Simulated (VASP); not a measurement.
Given:

```xyz
3
Lattice="1.6599 0.9583 7.0738 -1.6599 0.9583 7.0738 0.0000 -1.9167 7.0738" Properties=species:S:1:pos:R:3 pbc="T T T"
Mo     0.0000     0.0000    14.1501
Se     0.0000     0.0000     8.7467
Se     0.0000     0.0000     5.4054
```

These are PBE GGA, VASP's PBE PAW potentials (set 64) (plane waves; VASP) values and carry that method's errors. Numerical set-up: 400 eV cut-off, Gaussian smearing of 0.050 eV, potentials Mo_sv Se.

Without a dispersion term in the relaxation, distances and binding between the weakly bound layers, chains or molecules are unreliable, and so is what depends on them.

Problem. Give the energies of bands 7 to 16 at the high-symmetry points, in eV from the valence-band maximum.

Solution. 
```
band      Γ      T     H2      L     S0      F
----  -----  -----  -----  -----  -----  -----
7     -5.76  -5.25  -5.10  -5.76  -5.10  -5.71
8     -2.25  -2.60  -4.64  -4.80  -4.62  -4.88
9     -2.25  -2.25  -4.01  -4.00  -4.05  -3.85
10    -1.28  -2.25  -3.52  -2.88  -3.52  -2.86
11    -1.28  -1.27  -3.07  -1.87  -3.05  -2.16
12    -1.18  -1.27  -2.22  -0.88  -2.24  -0.84
13    -0.69   0.00  -0.14  -0.77  -0.13  -0.78
14     2.68   2.71   1.35   1.75   1.33   1.73
15     2.68   2.71   2.41   2.10   2.41   2.18
16     2.95   2.90   2.94   3.54   2.93   3.20
```

The gap is indirect, 1.23 eV, from the valence maximum at T to the conduction minimum at Γ-S0 at 0.55.

The structure comes from a computed database's MoSe2 entry (R3m); how it stands against other phases isn't given here. It was relaxed first.
